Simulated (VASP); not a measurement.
Level of theory: PBE GGA, VASP's PBE PAW potentials (set 64) (plane waves; VASP).

The input files of a VASP run:

**KPOINTS**
```
Regular mesh
0
gamma
 11 11 11
0 0 0
```

**POSCAR**
```
MgO
1.0
  0.0000000000   2.0219868055   2.0219868055
  2.0219868055   0.0000000000   2.0219868055
  2.0219868055   2.0219868055   0.0000000000
Mg O
1 1
Direct
  0.0000000000   0.0000000000   0.0000000000
  0.5000000000   0.5000000000   0.5000000000
```

### INCAR
```
# general
SYSTEM  = MgO
PREC    = Accurate
ENCUT   = 620
LREAL   = .FALSE.
LASPH   = .TRUE.

# electronic loop
EDIFF   = 1E-6
NELM    = 100
ALGO    = Normal

# smearing
ISMEAR  = 0
SIGMA   = 0.05

# functional
GGA     = PE

# ions
IBRION  = 2
NSW     = 40
ISIF    = 3
EDIFFG  = -0.02
PSTRESS = 300

# output
LWAVE   = .FALSE.
LCHARG  = .FALSE.
```

POTCAR, in this order: Mg O (PBE.64 set). Program: vasp_std.

Q: Estimate the energy per atom (σ→0), pressure, band gap (on the k-mesh).

A: 
```json
{
 "energy per atom (σ→0)": "-5.848 eV/atom",
 "band gap (on the k-mesh)": "6.01 eV",
 "pressure": "29.95 GPa"
}
```

### OSZICAR
```
...
DAV:   5    -0.133042247896E+02   -0.19751E-06   -0.19751E-06  1128   0.104E-02    0.739E+00
DAV:   6    -0.117133605108E+02    0.15909E+01   -0.92559E+00   896   0.226E+01    0.212E+00
DAV:   7    -0.117001933118E+02    0.13167E-01   -0.31752E-02  1016   0.226E+00    0.130E+00
DAV:   8    -0.116952556284E+02    0.49377E-02   -0.18091E-02   920   0.211E+00    0.114E-01
DAV:   9    -0.116952799113E+02   -0.24283E-04   -0.22873E-04  1312   0.131E-01    0.572E-02
DAV:  10    -0.116953606714E+02   -0.80760E-04   -0.81662E-05   936   0.102E-01    0.472E-03
DAV:  11    -0.116953606143E+02    0.57039E-07   -0.62760E-07  1168   0.969E-03
   1 F= -.85995412E+01 E0= -.85995412E+01  d E =-.859954E+01
```

The compound is MgO in the rock salt structure. It was relaxed first under an external pressure of 30 GPa.
